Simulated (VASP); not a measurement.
Here is a VASP 6.6.1 calculation.

File INCAR:

```
ALGO     = Normal         # electronic algorithm
EDIFF    = 1E-6           # SCF threshold, eV
ENCUT    = 520            # plane-wave cutoff, eV
ISIF     = 2              # what is computed and relaxed
ISMEAR   = 0              # smearing method
ISPIN    = 2              # spin polarisation
LASPH    = True           # aspherical terms in the spheres
LCHARG   = False          # write CHGCAR
LDAU     = True           # DFT+U
LDAUJ    = 0 0          
LDAUL    = 3 -1           # shell
LDAUPRINT= 1            
LDAUTYPE = 2            
LDAUU    = 6 0            # U, eV
LMAXMIX  = 6              # l up to which the mixer works
LORBIT   = 11             # projections on sites
LREAL    = False          # projectors in reciprocal space
LWAVE    = False          # write WAVECAR
MAGMOM   = 1 0            # initial moments
NBANDS   = 20             # bands
NELM     = 100            # most SCF steps
PREC     = Accurate       # precision mode
SIGMA    = 0.05           # smearing width, eV
```

Contents of KPOINTS:

```
k-points
0
Gamma
  7 7 7
```

File POSCAR:

```
CeTe
1.0
    1.6254355300      0.9384456400      5.1861606600
   -1.6254355300      0.9384456400      5.1861606600
    0.0000000000     -1.8768912900      5.1861606600
Ce Te
1 1
Direct
    0.5000000000      0.5000000000      0.5000000000
    0.0000000000      0.0000000000      0.0000000000
```

Potentials or basis: VASP PAW LDA potentials, release 64 (Ce, Te).

Launch:

```sh
$ cat potpaw_LDA.64/Ce/POTCAR potpaw_LDA.64/Te/POTCAR > POTCAR
$ mpirun -np 1 vasp_std > vasp.out
```

**Question.** What does it give for the band gap on the k mesh?

**Answer.** None (metal or under the smearing width).

**Question.** Predict the pressure.

**Answer.** 9.3 GPa.

**Question.** Predict the net moment.

**Answer.** -0.01 μB per cell.

Eigenvalues of the final occupation matrices:
| site | spin | trace | eigenvalues |
| --- | --- | --- | --- |
| site 1 f | 1 | 0.35 | 0.01 0.02 0.02 0.02 0.05 0.05 0.19 |
| site 1 f | 2 | 0.36 | 0.01 0.02 0.02 0.02 0.05 0.05 0.20 |

Caveat: the magnetic or orbital state may not be the lowest; spin-orbit coupling is left out, which moves the levels of the heavy elements. The state reached can hang on the start; a lower one may exist.

Cost: the LDA+U single point behind this (2 atoms in its input) took 7.3 min of wall time on one MPI rank of Intel Xeon 6975P-C (Granite Rapids). The host was shared with other jobs.
